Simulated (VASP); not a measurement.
Computed with PBE GGA, VASP's PBE PAW potentials (set 64) (plane waves; VASP).

VASP ran on this input.

### KPOINTS
```
Automatic mesh
0
Gamma
5 5 5
0 0 0
```

**INCAR**
```
SIGMA = 0.01   # width (eV)
LREAL = F   # projection in real space or not
ENCUT = 500   # plane-wave cut-off (eV)
NELM = 1   # most electronic steps
PREC = Normal
SYSTEM = ZnS
LCHARG = F
LWAVE = T
GGA = PE
LASPH = T
LOPTICS = T
NBANDS = 88
EDIFF = 1E-8   # SCF stop (eV)
ALGO = Exact
ISMEAR = 0
```

### POSCAR
```
ZnS
1
    0.0000000000     2.6936850000     2.6936850000
    2.6936850000     0.0000000000     2.6936850000
    2.6936850000     2.6936850000     0.0000000000
Zn S
1 1
Direct
  0.0000000000   0.0000000000   0.0000000000
  0.2500000000   0.2500000000   0.2500000000
```

POTCAR, in this order: Zn_sv_GW S_GW (PBE.64 set). Program: vasp_std. Read from the step before: WAVECAR.

Output of the run:

OUTCAR:
```
 ion  position               nearest neighbor table
   1  0.000  0.000  0.000-   2 2.33   2 2.33   2 2.33   2 2.33
   2  0.250  0.250  0.250-   1 2.33   1 2.33   1 2.33   1 2.33
  LATTYP: Found a face centered cubic cell.
 ALAT       =     5.3873700000
 Subroutine PRICEL returns:
 Original cell was already a primitive cell.
 Subroutine GETGRP returns: Found 24 space group operations
The static configuration has the point symmetry T_d .
The dynamic configuration has the point symmetry T_d .
 Subroutine INISYM returns: Found 24 space group operations
 Subroutine IBZKPT returns following result:
 Found     10 irreducible k-points:

 Following reciprocal coordinates:
            Coordinates               Weight
  0.000000  0.000000  0.000000      1.000000
  0.200000  0.000000  0.000000      8.000000
  0.400000  0.000000  0.000000      8.000000
  0.200000  0.200000  0.000000      6.000000
  0.400000  0.200000  0.000000     24.000000
 -0.400000  0.200000  0.000000     24.000000
 -0.200000  0.200000  0.000000     12.000000
  0.400000  0.400000  0.000000      6.000000
 -0.400000  0.400000  0.000000     12.000000
...
```

OSZICAR:
```
       N       E                     dE             d eps       ncg     rms          rms(c)
DIA:   1    -0.684653541384E+01   -0.68465E+01    0.00000E+00     0   0.000E+00
   1 F= -.68465354E+01 E0= -.68465354E+01  d E =0.000000E+00
 imaginary and real dielectric function
```

File OUTCAR:
```


 plasma frequency squared (from intraband transitions) (eV^2)
  --------------------------------------------------------------------------------------
       0.000       0.000       0.000
       0.000       0.000       0.000
       0.000       0.000       0.000

 plasma frequency squared (from interband transitions, int dw w eps(2)(w)) (eV^2)
  --------------------------------------------------------------------------------------
     505.211       0.000      -0.000       0.000      -0.000       0.000
      -0.000      -0.000     505.211       0.000      -0.000      -0.000
      -0.000      -0.000      -0.000       0.000     505.211       0.000
```
(Selected blocks of OUTCAR.)

### OUTCAR
```
 val. band max:        3.3358180263   @ k =   0.0000   0.0000   0.0000

 cond. band min:       5.4775547254   @ k =   0.0000   0.0000   0.0000



 k-point     1 :       0.0000    0.0000    0.0000
  band No.  band energies     occupation
      1    -121.5371      2.00000
      2     -75.7272      2.00000
      3     -75.7272      2.00000
      4     -75.7272      2.00000
      5      -9.8747      2.00000
      6      -3.0350      2.00000
      7      -3.0350      2.00000
      8      -3.0350      2.00000
      9      -2.5255      2.00000
     10      -2.5255      2.00000
     11       3.3358      2.00000
     12       3.3358      2.00000
     13       3.3358      2.00000
     14       5.4776      0.00000
     15       9.6930      0.00000
     16       9.6930      0.00000
     17       9.6931      0.00000
     18      14.9631      0.00000
     19      14.9631      0.00000
     20      15.2571      0.00000
     21      17.9043      0.00000
     22      17.9043      0.00000
     23      17.9043      0.00000
     24      21.0209      0.00000
     25      28.7478      0.00000
     26      28.7478      0.00000
     27      28.7479      0.00000
     28      31.5995      0.00000
     29      31.5995      0.00000
     30      31.5996      0.00000
     31      32.3185      0.00000
     32      32.3185      0.00000
     33      35.3694      0.00000
     34      35.3695      0.00000
     35      35.3695      0.00000
     36      43.1946      0.00000
     37      44.0441      0.00000
     38      44.0441      0.00000
     39      46.1427      0.00000
     40      46.1427      0.00000
     41      46.1427      0.00000
     42      47.9980      0.00000
     43      47.9980      0.00000
     44      47.9980      0.00000
     45      49.5949      0.00000
     46      50.8353      0.00000
     47      50.8353      0.00000
     48      50.8353      0.00000
     49      51.3442      0.00000
     50      51.3443      0.00000
     51      51.3443      0.00000
     52      52.6540      0.00000
...
```

This step makes one exact diagonalisation, starting from the orbitals in WAVECAR, to get the empty bands; it doesn't iterate the density to self-consistency itself.

The structure comes from a computed database's ZnS entry (F-43m); how it stands against other phases isn't given here. The cell was not relaxed at this level.
